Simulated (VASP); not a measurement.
OSZICAR of a VASP run on MoSe2:

OSZICAR:
```
       N       E                     dE             d eps       ncg     rms          rms(c)
DAV:   1    -0.113848420563E+03   -0.11385E+03   -0.25369E-03  1214   0.562E-01    0.663E-03
DAV:   2    -0.113848421125E+03   -0.56135E-06   -0.14682E-05  1308   0.227E-02    0.439E-03
DAV:   3    -0.113848420319E+03    0.80546E-06   -0.26131E-06   919   0.112E-02    0.124E-03
DAV:   4    -0.113848417909E+03    0.24107E-05   -0.10674E-06   814   0.895E-03    0.542E-04
DAV:   5    -0.113848418201E+03   -0.29279E-06   -0.23689E-07   771   0.395E-03
   1 F= -.11384842E+03 E0= -.11384842E+03  d E =-.124666E-17
```

**Question.** Which electronic solver shows in the log?

**Answer.** It is blocked Davidson (ALGO = Normal, or the opening steps of other solvers). The INCAR had ALGO = Normal.

**Question.** Can the final energy be trusted as converged?

**Answer.** Self-consistency was reached. It stopped with EDIFF = 1E-6, NELM = 100 (r2SCAN meta-GGA, plane waves, VASP's PBE PAW potentials (set 64)).

The cell is a bilayer sheet (six atoms) with vacuum, built from MoSe2 (2H layered). The run started from saved orbitals (WAVECAR), so the first step is already close to the final energy.
